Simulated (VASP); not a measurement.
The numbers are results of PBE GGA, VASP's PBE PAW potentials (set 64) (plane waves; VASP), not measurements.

The input files of a VASP run:

**POSCAR**
```
CaO(100) slab
1
    3.4218915410     0.0000000000     0.0000000000
    0.0000000000     3.4218915410     0.0000000000
    0.0000000000     0.0000000000    29.6091796417
O Ca
6 6
Direct
  1.0000000000   0.5000000000   0.2968328526
  0.0000000000   0.5000000000   0.4591739612
  0.5000000000   0.0000000000   0.3764960883
  1.0000000000   0.5000000000   0.6235039117
  0.5000000000   0.0000000000   0.5408260388
  0.5000000000   0.0000000000   0.7031671474
  0.5000000000   0.0000000000   0.2962633096
  0.0000000000   0.5000000000   0.3768494930
  0.5000000000   0.0000000000   0.4589828769
  1.0000000000   0.5000000000   0.5410171231
  0.5000000000   0.0000000000   0.6231505070
  0.0000000000   0.5000000000   0.7037366904
```

KPOINTS:
```
Automatic mesh
0
Gamma
 6 6 1
0 0 0
```

INCAR:
```
# general
SYSTEM  =  CaO(100) slab
PREC    =  Normal
ENCUT   =  450   # plane-wave cut-off (eV)
LREAL   =  .FALSE.
LASPH   =  .TRUE.

# electronic loop
EDIFF   =  1E-6
NELM    =  100   # most electronic steps
NELMIN  =  4
ALGO    =  Normal

# smearing
ISMEAR  =  0   # Gaussian
SIGMA   =  0.05

# functional
GGA     =  PE

# output
LWAVE   =  .FALSE.
LCHARG  =  .FALSE.
LORBIT  =  11
LVHAR   =  .TRUE.

# other
LDIPOL  =  .TRUE.
IDIPOL  =  3
DIPOL   =  0.5 0.5 0.5
```

POTCAR, in this order: O Ca_sv (PBE.64 set). Program: vasp_std. Read from the step before: WAVECAR.

What will the output report for the number of irreducible k-points (NKPTS), largest plane-wave count, number of space-group operations, FFT grid (NGX, NGY, NGZ)?

```yaml
number of irreducible k-points (NKPTS): 10
largest_plane_wave_count: 7600
number_of_space_group_operations: 16
FFT grid (NGX, NGY, NGZ): 18 × 18 × 160
```

The cell is a thin slab with vacuum, built from CaO (rock salt): (100) face.
